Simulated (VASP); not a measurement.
Method: PBE GGA, VASP's PBE PAW potentials (set 64) (plane waves; VASP 6.6.1).

VASP ran on this input.

KPOINTS:
```
Automatic mesh
0
Gamma
8 8 8
0 0 0
```

### POSCAR
```
InAs
1
   -0.0000000000     2.7256593421     2.7256593421
    2.7256593421    -0.0000000000     2.7256593421
    2.7256593421     2.7256593421     0.0000000000
In As
1 1
Direct
  0.0000000000   0.0000000000   0.0000000000
  0.2500000000   0.2500000000   0.2500000000
```

INCAR:
```
SYSTEM=InAs
PREC=Accurate; ENCUT=500; LREAL=F
LASPH=T
EDIFF=1E-6; NELM=100; ALGO=Normal
LMAXMIX=4
ISMEAR=0; SIGMA=0.05
GGA=PE
IBRION=2; NSW=40; ISIF=3
EDIFFG=-0.02; PSTRESS=450
LWAVE=F; LCHARG=F
```

POTCAR, in this order: In_d As (PBE.64 set). Program: vasp_std.

The resulting files:

**OSZICAR**
```
       N       E                     dE             d eps       ncg     rms          rms(c)
DAV:   1     0.119404687031E+03    0.11940E+03   -0.87107E+03   759   0.161E+03
DAV:   2     0.121767538864E+01   -0.11819E+03   -0.11514E+03   779   0.346E+02
DAV:   3    -0.613532742973E+01   -0.73530E+01   -0.73041E+01   997   0.898E+01
DAV:   4    -0.629845473497E+01   -0.16313E+00   -0.16307E+00   849   0.141E+01
DAV:   5    -0.630497737883E+01   -0.65226E-02   -0.65225E-02  1135   0.259E+00    0.782E+00
DAV:   6    -0.593495692172E+01    0.37002E+00   -0.47908E-01  1076   0.174E+01    0.423E+00
DAV:   7    -0.586739412042E+01    0.67563E-01   -0.28253E-01  1028   0.709E+00    0.837E-01
DAV:   8    -0.586686011385E+01    0.53401E-03   -0.30482E-02   923   0.281E+00    0.542E-01
DAV:   9    -0.586721651620E+01   -0.35640E-03   -0.17142E-03   930   0.381E-01    0.340E-01
DAV:  10    -0.586735739628E+01   -0.14088E-03   -0.48654E-04  1000   0.591E-01    0.150E-01
DAV:  11    -0.586741671094E+01   -0.59315E-04   -0.22200E-04   875   0.304E-01    0.628E-02
DAV:  12    -0.586741078542E+01    0.59255E-05   -0.30048E-05  1013   0.962E-02    0.114E-02
DAV:  13    -0.586741089787E+01   -0.11245E-06   -0.45380E-06   849   0.209E-02
   1 F= 0.55074647E+01 E0= 0.55074647E+01  d E =0.550746E+01
```

### OUTCAR
```
------------------------ aborting loop because EDIFF is reached ----------------------------------------
  FORCE on cell =-STRESS in cart. coord.  units (eV):
  Direction    XX          YY          ZZ          XY          YZ          ZX
  --------------------------------------------------------------------------------------
  Total       11.3734345     11.3734345     11.3734345      0.0000000      0.0000000      0.0000000
  in kB      449.9429915    449.9429915    449.9429915      0.0000000      0.0000000      0.0000000
  external PRESSURE =      -0.0570085 kB  Pullay stress =     450.0000000 kB
  volume of cell :       40.50
      direct lattice vectors                 reciprocal lattice vectors
     0.000000000  2.725659342  2.725659342    -0.183441853  0.183441853  0.183441853
     2.725659342  0.000000000  2.725659342     0.183441853 -0.183441853  0.183441853
     2.725659342  2.725659342  0.000000000     0.183441853  0.183441853 -0.183441853
  FREE ENERGIE OF THE ION-ELECTRON SYSTEM (eV)
  ---------------------------------------------------
  free  energy   TOTEN  =        -5.8674108979 eV

  energy  without entropy=       -5.8674108979  energy(sigma->0) =       -5.86741090
  enthalpy is  TOTEN    =         5.5074646814 eV   P V=       11.3748755793

 reached required accuracy - stopping structural energy minimisation
```
(Selected blocks of OUTCAR.)

The compound is InAs in the zinc blende structure. It was relaxed first under an external pressure of 45 GPa. At this pressure the phase is hypothetical: real InAs turns into denser structures at far lower pressure, but the relaxation keeps the symmetry of zinc blende.
